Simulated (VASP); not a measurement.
# Al3BP4 (Cm) in VASP: relaxation of cell and atoms with r2SCAN

Aim: the relaxation of cell and atoms of Al3BP4 with r2SCAN.

Everything below comes from runs of VASP 6.6.1. Logs are shortened: lines on timing, memory, paths and dates and some standing lists are left out, and cuts for length are marked.

## (1) The cell of the first run

It takes space group Cm (No. 8, monoclinic). Conventional cell: a = 12.386 Å, b = 3.700 Å, c = 6.512 Å, α = 90.00°, β = 99.38°, γ = 90.00°. B (site symmetry m) has 4 P at 1.99 to 2.16 Å within 2.6 Å. Within 3.1 Å of Al (site symmetry m) lie 4 P at 2.36 to 2.46 Å. Al (site symmetry m) has 4 P at 2.32 to 2.38 Å within 3.1 Å. Al (site symmetry m) has 4 P at 2.32 to 2.38 Å within 3.1 Å. P (site symmetry m) has 2 B at 2.16 Å and 2 Al at 2.38 to 2.46 Å within 2.9 Å. Within 2.7 Å of P (site symmetry m) lie 1 B at 2.03 Å and 3 Al at 2.38 to 2.39 Å. P (site symmetry m) has 1 B at 1.99 Å and 3 Al at 2.34 to 2.35 Å within 2.6 Å. P (site symmetry m) has 4 Al at 2.32 to 2.36 Å within 3.1 Å.

## (2) Relaxation of cell and atoms, r2SCAN

Contents of POSCAR:

```
Al3BP4
1.0
    6.1930419740     -1.8499475964      0.0314873717
    6.1930419740      1.8499475964      0.0314873717
   -1.0936222731      0.0000000000      6.4199413476
B Al P
1 3 4
Direct
   -0.0010398525     -0.0010398525     -0.0048907753
    0.4991592972      0.4991592972      0.5009709152
    0.2536332239      0.2536332239      0.7628456856
    0.7459457624      0.7459457624      0.2347212776
    0.5514418122      0.5514418122      0.1528775875
    0.0591531288      0.0591531288      0.7232054216
    0.8358587659      0.8358587659      0.9442630650
    0.3058478621      0.3058478621      0.4360068227
```

Contents of INCAR.step1:

```
SYSTEM = Al3BP4
ALGO = Normal
EDIFF = 1E-4
ENCUT = 600
GGA = PE
ISMEAR = -1
LASPH = .TRUE.
LCHARG = .FALSE.
LREAL = .FALSE.
LWAVE = .TRUE.
NELM = 60
PREC = Accurate
SIGMA = 0.02
```

Contents of INCAR.step2:

```
SYSTEM = Al3BP4
ALGO = Normal
EDIFF = 1E-6
EDIFFG = -0.005
ENCUT = 600
IBRION = 2
ISIF = 3
ISMEAR = -1
ISTART = 1
LASPH = .TRUE.
LCHARG = .FALSE.
LMIXTAU = .TRUE.
LREAL = .FALSE.
LWAVE = .FALSE.
METAGGA = R2SCAN
NELM = 60
NSW = 80
PREC = Accurate
SIGMA = 0.02
```

Contents of KPOINTS:

```
k-points
0
G
  6 6 4
  0 0 0
```

Potentials or basis: VASP PAW PBE potentials, release 64 (B, Al, P).

Command:

```sh
cat potpaw_PBE.64/B/POTCAR potpaw_PBE.64/Al/POTCAR potpaw_PBE.64/P/POTCAR > POTCAR
cp INCAR.step1 INCAR
mpirun -np 1 vasp_std > vasp.out
cp INCAR.step2 INCAR
mpirun -np 1 vasp_std > vasp.out
```

OUTCAR:

```text
SYSTEM = Al3BP4
   EDIFF = 1E-6
   EDIFFG = -0.005
   ENCUT = 600
   IBRION = 2
   ISIF = 3
   ISMEAR = -1
   ISTART = 1
   LASPH = .TRUE.
   LREAL = .FALSE.
   METAGGA = R2SCAN
   NELM = 60
   NSW = 80
   PREC = Accurate

 ion  position               nearest neighbor table
   1  0.999  0.999  0.995-   7 1.99   6 2.03   5 2.16   5 2.16
   2  0.499  0.499  0.501-   8 2.36   6 2.39   6 2.39   5 2.46
   3  0.254  0.254  0.763-   8 2.32   7 2.34   7 2.34   6 2.38
   4  0.746  0.746  0.235-   8 2.32   8 2.32   7 2.35   5 2.38
   5  0.551  0.551  0.153-   1 2.16   1 2.16   4 2.38   2 2.46
   6  0.059  0.059  0.723-   1 2.03   3 2.38   2 2.39   2 2.39
   7  0.836  0.836  0.944-   1 1.99   3 2.34   3 2.34   4 2.35
   8  0.306  0.306  0.436-   4 2.32   4 2.32   3 2.32   2 2.36

  LATTYP: Found a base centered monoclinic cell.
 ALAT       =    12.3862440387
 B/A-ratio  =     0.2987100191
 C/A-ratio  =     0.5257786969
 COS(beta)  =    -0.1629144053

  Lattice vectors:

 A1 = (   6.1930419740,  -1.8499475964,   0.0314873717)
 A2 = (   6.1930419740,   1.8499475964,   0.0314873717)
 A3 = (  -1.0936222731,   0.0000000000,   6.4199413476)

Analysis of symmetry for initial positions (statically):
=====================================================================
 Subroutine PRICEL returns:
 Original cell was already a primitive cell.

 Routine SETGRP: Setting up the symmetry group for a
 base centered monoclinic supercell.

 Subroutine GETGRP returns: Found  2 space group operations
 (whereof  2 operations were pure point group operations)
 out of a pool of  4 trial point group operations.

The static configuration has the point symmetry C_1h.

Analysis of symmetry for dynamics (positions and initial velocities):
=====================================================================
 Subroutine PRICEL returns:
 Original cell was already a primitive cell.

 Routine SETGRP: Setting up the symmetry group for a
 base centered monoclinic supercell.

 Subroutine GETGRP returns: Found  2 space group operations
 (whereof  2 operations were pure point group operations)
 out of a pool of  4 trial point group operations.

The dynamic configuration has the point symmetry C_1h.

 Subroutine INISYM returns: Found  2 space group operations
 (whereof  2 operations are pure point group operations),
 and found     1 'primitive' translations

----------------------------------------------------------------------------------------

                                     Primitive cell

  volume of cell :     147.2314

  direct lattice vectors                    reciprocal lattice vectors
     6.193041974 -1.849947596  0.031487372     0.080665903 -0.270277926  0.013741251
     6.193041974  1.849947596  0.031487372     0.080665903  0.270277926  0.013741251
    -1.093622273  0.000000000  6.419941348    -0.000791271  0.000000000  0.155629872

  length of vectors
     6.463518118  6.463518118  6.512423250     0.282393285  0.282393285  0.155631883

  position of ions in fractional coordinates (direct lattice)
     0.998960148  0.998960148  0.995109225
     0.499159297  0.499159297  0.500970915
     0.253633224  0.253633224  0.762845686
     0.745945762  0.745945762  0.234721278
     0.551441812  0.551441812  0.152877588
     0.059153129  0.059153129  0.723205422
     0.835858766  0.835858766  0.944263065
     0.305847862  0.305847862  0.436006823

  ion indices of the primitive-cell ions
   primitive index   ion index
                 1           1
                 2           2
                 3           3
                 4           4
                 5           5
                 6           6
                 7           7
                 8           8

----------------------------------------------------------------------------------------

 KPOINTS: k-points

Automatic generation of k-mesh.
 Grid dimensions read from file:
 generate k-points for:    6    6    4

 Generating k-lattice:

  Cartesian coordinates                     Fractional coordinates (reciprocal lattice)
     0.013444317 -0.045046321  0.002290209     0.166666667 -0.000000000  0.000000000
     0.013444317  0.045046321  0.002290209    -0.000000000  0.166666667  0.000000000
    -0.000197818  0.000000000  0.038907468     0.000000000  0.000000000  0.250000000

  Length of vectors
     0.047065547  0.047065547  0.038907971

  Shift w.r.t. Gamma in fractional coordinates (k-lattice)
     0.000000000  0.000000000  0.000000000

 Subroutine IBZKPT returns following result:
 ===========================================

 Found     47 irreducible k-points:

 Following reciprocal coordinates:
            Coordinates               Weight
  0.000000  0.000000  0.000000      1.000000
  0.166667  0.000000  0.000000      4.000000
  0.333333  0.000000  0.000000      4.000000
  0.500000  0.000000  0.000000      2.000000
  0.166667  0.166667  0.000000      2.000000
  0.333333  0.166667  0.000000      4.000000
[... 16 lines left out ...]
 -0.333333  0.166667  0.250000      4.000000
 -0.166667  0.166667  0.250000      4.000000
 [... further k-points ...]
   k-points           NKPTS =     47   k-points in BZ     NKDIM =     47   number of bands    NBANDS=     21
   number of dos      NEDOS =    301   number of ions     NIONS =      8
   total plane-waves  NPLWV = 157464
   dimension x,y,z NGX =    54 NGY =   54 NGZ =   54
   dimension x,y,z NGXF=   108 NGYF=  108 NGZF=  108
   ions per type =               1   3   4
   NGX,Y,Z   is equivalent  to a cutoff of  13.89, 13.89, 13.78 a.u.
   NGXF,Y,Z  is equivalent  to a cutoff of  27.78, 27.78, 27.57 a.u.
 SYSTEM =  Al3BP4
   PREC   = accura    normal or accurate (medium, high low for compatibility)
   ISTART =      1    job   : 0-new  1-cont  2-samecut
   ICHARG =      0    charge: 1-file 2-atom 10-const
   ISPIN  =      1    spin polarized calculation?
   LNONCOLLINEAR =      F non collinear calculations
   LSORBIT =      F    spin-orbit coupling
   LASPH  =      T    aspherical Exc in radial PAW
   ENCUT  =  600.0 eV  44.10 Ry    6.64 a.u.  12.91 12.91 13.01*2*pi/ulx,y,z
   NELM   =     60;   NELMIN=  2; NELMDL=  0     # of ELM steps
   EDIFF  = 0.1E-05   stopping-criterion for ELM
   LREAL  =      F    real-space projection
   EDIFFG = -.5E-02   stopping-criterion for IOM
   NSW    =     80    number of steps for IOM
   IBRION =      2    ionic relax: 0-MD 1-quasi-New 2-CG
   NFREE  =      1    steps in history (QN), initial steepest desc. (CG)
   ISIF   =      3    stress and relaxation
   ISYM   =      2    0-nonsym 1-usesym 2-fastsym
   POTIM  = 0.5000    time-step for ionic-motion
   TEBEG  =    0.0;   TEEND  =   0.0 temperature during run
   PSTRESS=    0.0 pullay stress
   NELECT =      32.0000    total number of electrons
   NUPDOWN=      -1.0000    fix difference up-down
   EMIN   =  10.00;   EMAX   =-10.00  energy-range for DOS
   EFERMI =   0.00;   METHOD = LEGACY
   ISMEAR =    -1;   SIGMA  =   0.02  broadening in eV -4-tet -1-fermi 0-gaus
   EFERMI_NEDOS =   21; number of points for ismear=-14 and -15
   IALGO  =     38    algorithm
   IMIX   =      4    mixing-type and parameters
     AMIX     =   0.40;   BMIX     =  1.00
     AMIX_MAG =   1.60;   BMIX_MAG =  1.00
  volume/ion in A,a.u.               =      18.40       124.20
  Fermi-wavevector in a.u.,A,eV,Ry     =   0.984294  1.860045 13.181785  0.968834
  Thomas-Fermi vector in A             =   2.115516
   LORBIT       =      0    0 simple, 1 ext, 2 COOP (PROOUT), +10 PAW based schemes
   METAGGA = R2SCAN    functional components
   LHFCALC =     F    Hartree Fock is set to
   AEXX    =    0.0000 exact exchange contribution
   IVDW    =     0    specifies the selected vdW correction
   LEPSILON=     F    determine dielectric tensor
   LRPA    =     F    only Hartree local field effects (RPA)
 conjugate gradient relaxation of ions
 non-spin polarized calculation
  energy-cutoff  :      600.00
  volume of cell :      147.23
 maximum number of plane-waves:      4946
 NGX is ok and might be reduce to    54
   NGX = 25   NGY = 25   NGZ = 27

--------------------------------------- Ionic step        1  -------------------------------------------

 number of electron      32.0000000 magnetization

 Free energy of the ion-electron system (eV)
  ---------------------------------------------------
  ext. energy  EPLUGINS =         0.00000000
  ---------------------------------------------------
  free energy    TOTEN  =       -67.57993679 eV

  energy without entropy =      -67.57993679  energy(sigma->0) =      -67.57993679

------------------------ aborting loop because EDIFF is reached ----------------------------------------

  FORCE on cell =-STRESS in cart. coord.  units (eV):
  Direction    XX          YY          ZZ          XY          YZ          ZX
  --------------------------------------------------------------------------------------
  -------------------------------------------------------------------------------------
  Total       -1.5518173     -1.2742322     -1.5101080      0.0000000      0.0000000     -0.0299297
  in kB      -16.8869295    -13.8662391    -16.4330478      0.0000000      0.0000000     -0.3256964
  external PRESSURE =     -15.7287388 kB  Pullay stress =       0.0000000 kB
[... 27 lines left out ...]
  energy  without entropy=      -67.5799367911  energy(sigma->0) =      -67.57993679

--------------------------------------- Ionic step        2  -------------------------------------------

 number of electron      31.9999999 magnetization

 E-fermi :   5.8064     XC(G=0): -10.0343

 val. band max:        5.4006413922   @ k =   0.0000   0.0000   0.0000
 cond. band min:       6.7900001308   @ k =   0.5000   0.5000   0.0000
 fundamental gap:      1.3893587385
 Fermi energy:         5.8064375050

 k-point     1 :       0.0000    0.0000    0.0000
  band No.  band energies     occupation
      1      -7.9955      2.00000
      2      -5.7656      2.00000
      3      -5.4224      2.00000
      4      -5.1998      2.00000
      5      -1.7346      2.00000
      6      -0.9039      2.00000
[... 816 lines left out ...]
  energy  without entropy=      -67.5936020538  energy(sigma->0) =      -67.59360205

--------------------------------------- Ionic step        8  -------------------------------------------

 number of electron      31.9999999 magnetization

 Free energy of the ion-electron system (eV)
  ---------------------------------------------------
  ext. energy  EPLUGINS =         0.00000000
  ---------------------------------------------------
  free energy    TOTEN  =       -67.59361381 eV

  energy without entropy =      -67.59361381  energy(sigma->0) =      -67.59361381

 E-fermi :   5.7065     XC(G=0):  -9.9887

 val. band max:        5.2828842623   @ k =   0.0000   0.0000   0.0000
 cond. band min:       6.6765976656   @ k =   0.5000   0.5000   0.0000
 fundamental gap:      1.3937134034
 Fermi energy:         5.7065272658

 k-point     1 :       0.0000    0.0000    0.0000
  band No.  band energies     occupation
      1      -8.0246      2.00000
      2      -5.8307      2.00000
      3      -5.4889      2.00000
      4      -5.2721      2.00000
      5      -1.7880      2.00000
      6      -0.9705      2.00000
[... 602 lines left out ...]
  FREE ENERGIE OF THE ION-ELECTRON SYSTEM (eV)
  ---------------------------------------------------
  free  energy   TOTEN  =       -67.5936138067 eV

  energy  without entropy=      -67.5936138067  energy(sigma->0) =      -67.59361381

 reached required accuracy - stopping structural energy minimisation
```

Wall time 1.8 h (1 thread of Oxide Virtual Turin-like, shared host); peak memory 0.53 GiB.

Results:

- Free energy: -67.5936 eV
- Relaxed volume: 18.13 Å³/atom
- Relaxed cell: a = 6.429 Å, b = 6.429 Å, c = 6.476 Å, α = 99.01°, β = 99.01°, γ = 33.32°
- Space group after relaxing (to 0.1 Å): Cm (No. 8)
- Energy gained by relaxing: 1.7 meV/atom
- Ionic steps: 8
- Pressure after relaxing: 0.0 GPa
- Largest force after relaxing: 0.004 eV/Å
- Band gap on the k mesh: 1.39 eV (least direct gap 1.69 eV)

Forces in eV/Å, atoms in the order of the input:
```
B   -0.003  0.000  0.001
Al   0.004  0.000  0.001
Al  -0.003  0.000  0.000
Al  -0.001  0.000 -0.002
P    0.002  0.000 -0.002
P    0.000  0.000  0.000
P   -0.003  0.000  0.000
P    0.003  0.000  0.001
```

The path:
```tsv
step	energy change (eV)	largest force (eV/Å)	pressure (GPa)	volume (Å³)
1	0.0000	0.1744	-1.57	147.23
2	-0.0075	0.0778	1.19	143.41
3	-0.0131	0.0743	0.07	144.90
4	-0.0136	0.0237	0.03	144.97
5	-0.0136	0.0180	0.01	145.00
6	-0.0137	0.0117	-0.01	145.04
7	-0.0137	0.0116	-0.01	145.04
8	-0.0137	0.0039	0.00	145.03
```

Final structure:
```
B Al P
1.0
     6.15869   -1.84282    0.02979
     6.15869    1.84282    0.02979
    -1.08913    0.00000    6.38389
B Al P
1 3 4
Direct
  0.99888 0.99888 0.99503
  0.49904 0.49904 0.50104
  0.25370 0.25370 0.76237
  0.74616 0.74616 0.23547
  0.55186 0.55186 0.15431
  0.05930 0.05930 0.72193
  0.83513 0.83513 0.94402
  0.30593 0.30593 0.43585
```

Levels at points of the mesh, in eV from the valence-band top:
```tsv
k point	band 14	band 15	band 16	band 17	band 18	band 19
(0.00, 0.00, 0.00)	-0.37	-0.20	0.00	1.69	2.95	3.22
(0.50, 0.00, 0.00)	-2.74	-1.86	-1.75	3.00	3.54	3.75
(0.50, 0.50, 0.00)	-0.61	-0.58	-0.39	1.39	1.68	3.02
(0.00, 0.00, 0.50)	-1.14	-1.10	-0.72	2.10	3.39	3.60
(0.50, 0.00, 0.50)	-1.85	-1.27	-1.14	1.46	2.01	2.54
(0.50, 0.50, 0.50)	-1.58	-0.70	-0.43	1.84	2.72	3.66
```

Caveat: the PAW data sets were made with another functional, which shifts forces and pressure a little. A k mesh can miss the band edges.
